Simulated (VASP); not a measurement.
```yaml
crystal:
  lattice:
    - [3.86978, 0.00000, 0.00000]
    - [0.00000, 3.86978, 0.00000]
    - [0.00000, 0.00000, 3.86978]
  atoms:
    - { symbol: Ta, position: [0.00000, 0.00000, 0.00000] }
    - { symbol: Rh, position: [0.00000, 0.50000, 0.50000] }
    - { symbol: Rh, position: [0.50000, 0.00000, 0.50000] }
    - { symbol: Rh, position: [0.50000, 0.50000, 0.00000] }
```

The base run (VASP): PBE GGA, plane waves, VASP's PBE PAW potentials (set 64). Settings: 400 eV cut-off, 7×7×7 Γ-centred mesh, first-order Methfessel-Paxton smearing of 0.10 eV, potentials Ta_pv Rh_pv.

The base run took about 20 core-seconds. Costs are core time on shared hosts, one run each; read them as rough ratios.

The base run's pressure lies -0.96 GPa from that at 800 eV (Pulay error).

```tsv
setting	cost over the base run	electronic steps	bands	pressure (GPa)
base run	reference	13	33	3.85
ENCUT = 520, POTCAR Ta_pv Rh (PBE.64 set)	within a factor of 2	14	23	4.09
ENCUT = 520, POTCAR Ta Rh_pv (PBE.64 set)	about 3 times	14	30	3.64
ENCUT = 520	about 3 times	13	33	4.76
```

Left out are runs that failed, have no time on record or changed the cell.

The structure comes from a computed database's TaRh3 entry (Pm-3m); how it stands against other phases isn't given here. The cell was not relaxed at this level.
